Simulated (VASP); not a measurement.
VASP input:

### INCAR
```
SYSTEM = BAs
PREC = Accurate; ENCUT = 600; LREAL = .FALSE.
LASPH = .TRUE.
EDIFF = 1E-7; NELM = 100; ALGO = Normal
LMAXMIX = 4
ISMEAR = 0; SIGMA = 0.05
GGA = PE
ISIF = 2
LWAVE = .FALSE.; LCHARG = .FALSE.
```

File KPOINTS:
```
Automatic mesh
0
Gamma
10 10 10
0 0 0
```

**POSCAR**
```
BAs
1.0
  0.0000000000   2.3901558783   2.3901558783
  2.4082175096  -0.0180616313   2.4082175096
  2.4082175096   2.4082175096  -0.0180616313
B As
1 1
Cartesian
  0.0000000000   0.0000000000   0.0000000000
  1.2041087548   1.1950779391   1.1950779391
```

POTCAR, in this order: B As (PBE.64 set). Program: vasp_std.

Question: Write an equivalent input for Quantum ESPRESSO's pw.x.

Answer: One equivalent input (not run):
```
&CONTROL
  calculation = 'scf'
  pseudo_dir = './pseudo'
  outdir = './out'
  tprnfor = .true.
  tstress = .true.
/
&SYSTEM
  ibrav = 0
  nat = 2
  ntyp = 2
  ecutwfc = 84
  occupations = 'smearing'
  smearing = 'gaussian'
  degauss = 0.003675
  input_dft = 'pbe'
/
&ELECTRONS
  conv_thr = 7.3e-09
  electron_maxstep = 100
/
ATOMIC_SPECIES
  B 10.810 B.upf
  As 74.922 As.upf
CELL_PARAMETERS angstrom
     0.0000000    2.3901559    2.3901559
     2.4082175   -0.0180616    2.4082175
     2.4082175    2.4082175   -0.0180616
ATOMIC_POSITIONS crystal
  B    0.0000000  0.0000000  0.0000000
  As   0.2500000  0.2500000  0.2500000
K_POINTS automatic
  10 10 10 0 0 0
```
What does not carry over: the potentials are each code's own (VASP's PAW set, PseudoDojo norm-conserving files in pw.x), so ENCUT and ecutwfc are chosen apart and not converted; conv_thr bounds pw.x's estimated SCF error, while EDIFF bounds the energy change between steps.

The compound is BAs in the zinc blende structure. This cell was strained or had an atom moved on purpose.
